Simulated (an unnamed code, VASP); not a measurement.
# Rh (Rh wire along [100], 16 atoms a period): VASP beside the unnamed code, part 2 of 2

Aim: how closely do two programs agree when they are given the same cell, functional and k mesh? Of the first pair: The structure shown is the start of the unnamed-code relaxation below; VASP solves that cell, so the two are compared at the walk's first step.

VASP 6.6.1 and the unnamed code.

So far: Starting point; the unnamed code: relaxation, PBE.

**3. VASP: single point, PBE, start cell, pair 1**

Level of this step: PBE; plane waves and PAW (Rh_pv) (VASP).

The same cell, functional, mesh and smearing now go to VASP, with its own data sets.

Lines of VASP's logs that name or quote its potential files are left out.

Contents of INCAR:

```
SYSTEM = Rh
PREC = Accurate
ENCUT = 400
EDIFF = 1E-06
NELM = 120
ISMEAR = -1
SIGMA = 0.05
LREAL = .FALSE.
ALGO = Normal
GGA = PE
NBANDS = 148
LASPH = .TRUE.
LORBIT = 11
LWAVE = .FALSE.
LCHARG = .FALSE.
ISIF = 2
GGA_COMPAT = .FALSE.
KPAR = 4
```

Contents of POSCAR:

```
Rh
1.0
   12.5450000000      0.0000000000      0.0000000000
    0.0000000000     12.5450000000      0.0000000000
    0.0000000000      0.0000000000      3.8300000000
Rh
16
Direct
    0.2710243125      0.2710243125      0.0000000000
    0.2710243125      0.5763252292      0.0000000000
    0.4236747708      0.4236747708      0.0000000000
    0.4236747708      0.7289756875      0.0000000000
    0.5763252292      0.2710243125      0.0000000000
    0.5763252292      0.5763252292      0.0000000000
    0.7289756875      0.4236747708      0.0000000000
    0.7289756875      0.7289756875      0.0000000000
    0.2710243125      0.4236747708      0.5000000000
    0.2710243125      0.7289756875      0.5000000000
    0.4236747708      0.2710243125      0.5000000000
    0.4236747708      0.5763252292      0.5000000000
    0.5763252292      0.4236747708      0.5000000000
    0.5763252292      0.7289756875      0.5000000000
    0.7289756875      0.2710243125      0.5000000000
    0.7289756875      0.5763252292      0.5000000000
```

Contents of KPOINTS:

```
Automatic mesh
0
Gamma
1 1 21
0 0 0
```

PAW data sets: Rh_pv (PBE family, release 64).

Started as:

```console
> mpirun -np 4 vasp_std
```

Numbers of over 12 decimals in the logs are rounded to 6 here.

What it wrote:

```text
[banner, memory and clock lines left out]
running    4 mpi-ranks, on    1 nodes
 distrk:  each k-point on    1 cores,    4 groups
 distr:  one band on    1 cores,    1 groups

 POSCAR found type information on POSCAR Rh
 POSCAR found :  1 types and      16 ions
 LDA part: xc-table for (Slater+PW92), standard interpolation
 POSCAR, INCAR and KPOINTS ok, starting setup
 FFT: planning ... GRIDC
 FFT: planning ... GRID_SOFT
 FFT: planning ... GRID
 WAVECAR not read
 entering main loop
       N       E                     dE             d eps       ncg     rms          rms(c)
DAV:   1     0.218589650035E+04    0.21859E+04   -0.13567E+05  4088   0.130E+03
DAV:   2    -0.317891297231E+02   -0.22177E+04   -0.21461E+04  3572   0.423E+02
DAV:   3    -0.103518400054E+03   -0.71729E+02   -0.66117E+02  3612   0.765E+01
DAV:   4    -0.105146658088E+03   -0.16283E+01   -0.16080E+01  3588   0.105E+01
DAV:   5    -0.105197831188E+03   -0.51173E-01   -0.51127E-01  3840   0.176E+00    0.283E+01
DAV:   6    -0.987132013920E+02    0.64846E+01   -0.20563E+01  3324   0.159E+01    0.109E+01
DAV:   7    -0.101526405767E+03   -0.28132E+01   -0.90844E+00  3360   0.157E+01    0.209E+01
DAV:   8    -0.982536001157E+02    0.32728E+01   -0.66924E+00  3544   0.116E+01    0.586E+00
DAV:   9    -0.986572139782E+02   -0.40361E+00   -0.20982E+00  3528   0.923E+00    0.104E+01
DAV:  10    -0.979252067109E+02    0.73201E+00   -0.59765E-01  3568   0.420E+00    0.216E+00
DAV:  11    -0.978921091849E+02    0.33098E-01   -0.11685E-01  3436   0.143E+00    0.724E-01
DAV:  12    -0.978869016987E+02    0.52075E-02   -0.14093E-02  3396   0.593E-01    0.555E-01
DAV:  13    -0.978858866893E+02    0.10150E-02   -0.42409E-03  3340   0.280E-01    0.125E-01
DAV:  14    -0.978881297548E+02   -0.22431E-02   -0.25469E-03  3376   0.140E-01    0.748E-02
DAV:  15    -0.978904429865E+02   -0.23132E-02   -0.76876E-04  3332   0.649E-02    0.426E-02
DAV:  16    -0.978916022741E+02   -0.11593E-02   -0.18330E-04  3176   0.255E-02    0.183E-02
DAV:  17    -0.978918801678E+02   -0.27789E-03   -0.52034E-05  3204   0.162E-02    0.133E-02
DAV:  18    -0.978918828753E+02   -0.27075E-05   -0.76541E-06  2812   0.952E-03    0.490E-03
DAV:  19    -0.978918843383E+02   -0.14630E-05   -0.27387E-06  2480   0.528E-03    0.225E-03
DAV:  20    -0.978918839116E+02    0.42670E-06   -0.48384E-07  2096   0.233E-03
   1 F= -.97891884E+02 E0= -.97700691E+02  d E =-.382385E+00
```

OUTCAR, selected parts (step 3):

```text
ion  position               nearest neighbor table
   1  0.271  0.271  0.000-   3 2.71   9 2.71  11 2.71   9 2.71  11 2.71
   2  0.271  0.576  0.000-   4 2.71  10 2.71  12 2.71  10 2.71  12 2.71   3 2.71   9 2.71   9 2.71

  LATTYP: Found a simple tetragonal cell.
 ALAT       =    12.5450000000
 C/A-ratio  =     0.3053009167

 Subroutine GETGRP returns: Found 16 space group operations
 (whereof  8 operations were pure point group operations)

The static configuration has the point symmetry D_2h.
 The point group associated with its full space group is D_4h.

 Found     11 irreducible k-points:

   k-points           NKPTS =     11   k-points in BZ     NKDIM =     11   number of bands    NBANDS=    148

   dimension x,y,z NGX =    84 NGY =   84 NGZ =   28
   dimension x,y,z NGXF=   168 NGYF=  168 NGZF=   56

   ENCUT  =  400.0 eV  29.40 Ry    5.42 a.u.  20.46 20.46  6.25*2*pi/ulx,y,z

   NELECT =     240.0000    total number of electrons

 k-points in reciprocal lattice and weights: Automatic mesh
   0.00000000  0.00000000  0.00000000       0.048
   0.00000000  0.00000000  0.04761905       0.095
   0.00000000  0.00000000  0.09523810       0.095
   0.00000000  0.00000000  0.14285714       0.095
   0.00000000  0.00000000  0.19047619       0.095
   0.00000000  0.00000000  0.23809524       0.095
   0.00000000  0.00000000  0.28571429       0.095
   0.00000000  0.00000000  0.33333333       0.095
   0.00000000  0.00000000  0.38095238       0.095
   0.00000000  0.00000000  0.42857143       0.095
   0.00000000  0.00000000  0.47619048       0.095

 average (electrostatic) potential at core
       1 -80.1182       2 -80.7104       3 -81.3648       4 -80.7104       5 -80.7104
       6 -81.3648       7 -80.7104       8 -80.1182       9 -80.7104      10 -80.1182
      11 -80.7104      12 -81.3648      13 -81.3648      14 -80.7104      15 -80.1182
      16 -80.7104

 E-fermi :   1.3696

 k-point     1 :       0.0000    0.0000    0.0000
  band No.  band energies     occupation
    ...
    115       1.1859      1.95047
    116       1.1859      1.95047
    117       1.2101      1.92083
    118       1.3305      1.37196
    119       1.3305      1.37196
    120       1.4568      0.29747
    121       1.4880      0.17110
    122       1.5349      0.07074
    123       1.5955      0.02158
    124       1.6005      0.01953
    ...

 k-point     2 :       0.0000    0.0000    0.0476
  band No.  band energies     occupation
    ...
    115       1.1988      1.93635
    116       1.2469      1.84154
    117       1.2469      1.84154
    118       1.3208      1.45191
    119       1.3208      1.45191
    120       1.4547      0.30841
    121       1.5373      0.06751
    122       1.5408      0.06305
    123       1.5675      0.03749
    124       1.5702      0.03550
    ...

 k-point     3 :       0.0000    0.0000    0.0952
  band No.  band energies     occupation
    ...
    115       1.1644      1.96752
    116       1.2354      1.87212
    117       1.2354      1.87212
    118       1.3409      1.27910
    119       1.3409      1.27910
    120       1.4582      0.29041
    121       1.4765      0.21067
    122       1.5096      0.11446
    123       1.5583      0.04481
    124       1.6035      0.01840
    ...

  Total      -18.1407831    -18.1407831    -29.9877678      0.0000000      0.0000000      0.0000000
  in kB      -48.2199225    -48.2199225    -79.7103318      0.0000000      0.0000000      0.0000000
  external PRESSURE =     -58.7167256 kB  Pullay stress =       0.0000000 kB

  energy-cutoff  :      400.00
  volume of cell :      602.75
      direct lattice vectors                 reciprocal lattice vectors
    12.545000000  0.000000000  0.000000000     0.079713033  0.000000000  0.000000000
     0.000000000 12.545000000  0.000000000     0.000000000  0.079713033  0.000000000
     0.000000000  0.000000000  3.830000000     0.000000000  0.000000000  0.261096606

 POSITION                                       TOTAL-FORCE (eV/Angst)
 -----------------------------------------------------------------------------------
      3.40000      3.40000      0.00000         0.825588      0.825588     -0.000000
      3.40000      7.23000      0.00000         0.752389      0.124907     -0.000000
      5.31500      5.31500      0.00000        -0.412221     -0.412221      0.000000
      5.31500      9.14500      0.00000        -0.124907     -0.752389     -0.000000
      7.23000      3.40000      0.00000         0.124907      0.752389      0.000000
      7.23000      7.23000      0.00000         0.412221      0.412221     -0.000000
      9.14500      5.31500      0.00000        -0.752389     -0.124907      0.000000
      9.14500      9.14500      0.00000        -0.825588     -0.825588     -0.000000
      3.40000      5.31500      1.91500         0.752389     -0.124907      0.000000
      3.40000      9.14500      1.91500         0.825588     -0.825588     -0.000000
      5.31500      3.40000      1.91500        -0.124907      0.752389      0.000000
      5.31500      7.23000      1.91500        -0.412221      0.412221     -0.000000
      7.23000      5.31500      1.91500         0.412221     -0.412221     -0.000000
      7.23000      9.14500      1.91500         0.124907     -0.752389     -0.000000
      9.14500      3.40000      1.91500        -0.825588      0.825588     -0.000000
      9.14500      7.23000      1.91500        -0.752389      0.124907     -0.000000
 -----------------------------------------------------------------------------------
    total drift:                                0.000000      0.000000     -0.000000

  FREE ENERGIE OF THE ION-ELECTRON SYSTEM (eV)
  ---------------------------------------------------
  free  energy   TOTEN  =       -97.8918839116 eV

  energy  without entropy=      -97.5094985715  energy(sigma->0) =      -97.70069124

 total charge
# of ion       s       p       d       tot
------------------------------------------
    1        0.333   6.077   7.192  13.601
    2        0.363   6.181   7.073  13.618
    3        0.399   6.287   7.013  13.699
    4        0.363   6.181   7.073  13.618
    5        0.363   6.181   7.073  13.618
    6        0.399   6.287   7.013  13.699
    7        0.363   6.181   7.073  13.618
    8        0.333   6.077   7.192  13.601
    9        0.363   6.181   7.073  13.618
   10        0.333   6.077   7.192  13.601
   11        0.363   6.181   7.073  13.618
   12        0.399   6.287   7.013  13.699
   13        0.399   6.287   7.013  13.699
   14        0.363   6.181   7.073  13.618
   15        0.333   6.077   7.192  13.601
   16        0.363   6.181   7.073  13.618
--------------------------------------------------
tot          5.831  98.907 113.407 218.145

[... 3 further parts left out ...]
```

**4. Differences**

Known differences besides the potentials themselves: the data sets hold 272 valence electrons in the unnamed code (on its PAW soft_1 files) and 240 in VASP; the cutoff is 420 eV in the unnamed code and 400 eV in VASP. Total energies have different zeros and are not compared.

Forces on 8 of the 16 atoms, those with the largest forces and the largest differences (eV/Å; atoms numbered as in POSCAR):

```tsv
atom	unnamed code x, y, z	VASP x, y, z
Rh1	0.825, 0.825, 0.000	0.826, 0.826, 0.000
Rh2	0.758, 0.121, 0.000	0.752, 0.125, 0.000
Rh4	-0.121, -0.758, 0.000	-0.125, -0.752, 0.000
Rh5	0.121, 0.758, 0.000	0.125, 0.752, 0.000
Rh7	-0.758, -0.121, 0.000	-0.752, -0.125, 0.000
Rh8	-0.825, -0.825, 0.000	-0.826, -0.826, 0.000
Rh10	0.825, -0.825, 0.000	0.826, -0.826, 0.000
Rh15	-0.825, 0.825, 0.000	-0.826, 0.826, 0.000
```

The forces differ by 2.7 meV/Å r.m.s., which is 0.5 % of the r.m.s. force of 0.489 eV/Å (both taken over all components).

**5. The unnamed code: relaxation, PBE**

This run makes the geometry at which the two programs are then compared. The cell compared in this pair holds 566.30 Å³, against 602.75 Å³ for the pair before.

The structure compared here is the end of the unnamed-code relaxation.

This is the run of step 2 again, met here at its other cell.

**6. VASP: single point, PBE, cell relaxed in part, pair 2**

The same cell, functional, mesh and smearing now go to VASP, with its own data sets.

INCAR, as its differences from that of step 3:

```diff
@@ -2,3 +2,3 @@
 PREC = Accurate
-ENCUT = 400
+ENCUT = 500
 EDIFF = 1E-06
```

Contents of POSCAR:

```
Rh
1.0
   12.5450000000      0.0000000000      0.0000000000
    0.0000000000     12.5450000000      0.0000000000
    0.0000000000      0.0000000000      3.5983554610
Rh
16
Direct
    0.2740422172      0.2740422172      0.0000000000
    0.2711461981      0.5756048608      0.0000000000
    0.4216499944      0.4216499944      0.0000000000
    0.4243951392      0.7288538019      0.0000000000
    0.5756048608      0.2711461981      0.0000000000
    0.5783500056      0.5783500056      0.0000000000
    0.7288538019      0.4243951392      0.0000000000
    0.7259577828      0.7259577828      0.0000000000
    0.2711461981      0.4243951392      0.5000000000
    0.2740422172      0.7259577828      0.5000000000
    0.4243951392      0.2711461981      0.5000000000
    0.4216499944      0.5783500056      0.5000000000
    0.5783500056      0.4216499944      0.5000000000
    0.5756048608      0.7288538019      0.5000000000
    0.7259577828      0.2740422172      0.5000000000
    0.7288538019      0.5756048608      0.5000000000
```

KPOINTS is that of step 3.

Started as:

```console
> mpirun -np 4 vasp_std
```

What it wrote:

```text
[... set-up lines as in an earlier step ...]
 entering main loop
       N       E                     dE             d eps       ncg     rms          rms(c)
DAV:   1     0.258932464184E+04    0.25893E+04   -0.14855E+05  4040   0.154E+03
DAV:   2    -0.196960102010E+02   -0.26090E+04   -0.25321E+04  3520   0.474E+02
DAV:   3    -0.104453273838E+03   -0.84757E+02   -0.78376E+02  3560   0.876E+01
DAV:   4    -0.106366518613E+03   -0.19132E+01   -0.18907E+01  3524   0.120E+01
[...]
DAV:  17    -0.990228613565E+02   -0.58778E-03   -0.17882E-04  3304   0.264E-02    0.145E-02
DAV:  18    -0.990229135848E+02   -0.52228E-04   -0.25132E-05  2792   0.139E-02    0.680E-03
DAV:  19    -0.990229140387E+02   -0.45393E-06   -0.51525E-06  2488   0.698E-03
   1 F= -.99022914E+02 E0= -.98863978E+02  d E =-.317873E+00
```

Parts of OUTCAR (step 6):

```text
  Total       -0.1524192     -0.1524192     -0.0811200      0.0000000      0.0000000      0.0000000
  in kB       -0.4312261     -0.4312261     -0.2295055      0.0000000      0.0000000      0.0000000
  external PRESSURE =      -0.3639859 kB  Pullay stress =       0.0000000 kB

 POSITION                                       TOTAL-FORCE (eV/Angst)
 -----------------------------------------------------------------------------------
      3.43786      3.43786      0.00000        -0.006667     -0.006667     -0.000000
      3.40153      7.22096      0.00000         0.000179     -0.003311      0.000000
      5.28960      5.28960      0.00000         0.001820      0.001820      0.000000
      5.32404      9.14347      0.00000         0.003311     -0.000179      0.000000
      7.22096      3.40153      0.00000        -0.003311      0.000179     -0.000000
      7.25540      7.25540      0.00000        -0.001820     -0.001820     -0.000000
      9.14347      5.32404      0.00000        -0.000179      0.003311     -0.000000
      9.10714      9.10714      0.00000         0.006667      0.006667      0.000000
      3.40153      5.32404      1.79918         0.000179      0.003311     -0.000000
      3.43786      9.10714      1.79918        -0.006667      0.006667      0.000000
      5.32404      3.40153      1.79918         0.003311      0.000179      0.000000
      5.28960      7.25540      1.79918         0.001820     -0.001820     -0.000000
      7.25540      5.28960      1.79918        -0.001820      0.001820     -0.000000
      7.22096      9.14347      1.79918        -0.003311     -0.000179     -0.000000
      9.10714      3.43786      1.79918         0.006667     -0.006667     -0.000000
      9.14347      7.22096      1.79918        -0.000179     -0.003311      0.000000
 -----------------------------------------------------------------------------------
    total drift:                                0.000000      0.000000     -0.000000

  FREE ENERGIE OF THE ION-ELECTRON SYSTEM (eV)
  ---------------------------------------------------
  free  energy   TOTEN  =       -99.0229140387 eV

  energy  without entropy=      -98.7050410603  energy(sigma->0) =      -98.86397755

[... 1 part as in an earlier step ...]

[... 2 further parts left out ...]
[key lines of the parts left out:]
E-fermi :   1.7802
```

**7. Comparison**

What differs besides the data sets and the points named for the pairs above, as far as they apply: the data sets hold 272 valence electrons in the unnamed code (on its PAW soft_1 files) and 240 in VASP; the cutoff is 420 eV in the unnamed code and 500 eV in VASP; the unnamed code's pressure holds a Pulay correction, VASP's none. Total energies have different zeros and are not compared.

The two programs side by side:

```tsv
quantity	unnamed code	VASP	difference
pressure (GPa)	-0.03	-0.04	+0.01
```

The largest component of a force difference here is 5 meV/Å.

**8. Summary of results**

| Quantity | Value |
| --- | --- |
| r.m.s. force difference (single point, PBE, start cell, pair 1) | 0.54 % of the r.m.s. force |
| difference in pressure (single point, PBE, cell relaxed in part, pair 2) | 0.0071 GPa |

What this shows: The r.m.s. force difference is 0.54 % of the r.m.s. force (single point, PBE, start cell, pair 1), within the 3 % picked in this series as the mark of a large difference. The data sets hold unlike numbers of valence electrons (272 in the unnamed code and 240 in VASP), so part of the differences may come from the potentials. How closely two codes agree says nothing of how well the functional describes the real material.

[Lines on the potential files, build, host, timing and source positions are cut from VASP's logs without a mark.]

[Logs are printed without paths, hosts, clocks, repeated set-up lines and the standing remarks that a program may print on its own settings, such as how far it seeks lower states.]

[Hosts, paths, dates, database ids (printed as entryN), source tags and the programs' standing remarks are cut or masked in the printed files.]

[VASP runs that did not converge can be left out without a line of their own.]
